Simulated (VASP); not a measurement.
# LaN (distorted zincblende): one LDA single-point calculation in two programs

```yaml
crystal:
  lattice:
    - [-0.04200, 2.69600, 2.78370]
    - [2.83700, -0.10830, 2.85000]
    - [2.80450, 2.72970, -0.07570]
  atoms:
    - { symbol: La, position: [0.02890, 0.98150, 0.96140] }
    - { symbol: N, position: [0.24300, 0.23750, 0.26530] }
```

Each program uses its own PAW datasets. VASP's cell holds 16 valence electrons and the unnamed code's 16. LDA means the Perdew–Zunger form with relativistic exchange in VASP and the Perdew–Wang form in the unnamed code. The unnamed code's stress includes a Pulay correction; VASP's doesn't.

Cutoffs: 520 eV in VASP, 420 eV in the unnamed code. k meshes: 6×6×6 and 6×6×6.

```json
{"": "gap between bands v and c on the k mesh", "VASP": "0.95 eV", "unnamed code": "0.93 eV"}
{"": "least direct gap on the k mesh", "VASP": "1.87 eV", "unnamed code": "1.87 eV"}
{"": "pressure", "VASP": "-5.7 GPa", "unnamed code": "-5.7 GPa"}
{"": "largest force", "VASP": "0.91 eV/Å", "unnamed code": "0.92 eV/Å"}
```

Forces (eV/Å), VASP:

```json
{"atom": "La", "Fx": "0.701", "Fy": "0.308", "Fz": "-0.498"}
{"atom": "N", "Fx": "-0.701", "Fy": "-0.308", "Fz": "0.498"}
```

unnamed code:

```tsv
atom	Fx	Fy	Fz
La	0.704	0.309	-0.499
N	-0.704	-0.309	0.499
```

Run time: the LDA single point behind this (2 atoms in its input) needed 1.9 min of wall time on one MPI rank of Intel Xeon Platinum 8488C. Launch command: `mpirun -np 1 vasp_std`. The host was shared with other jobs.
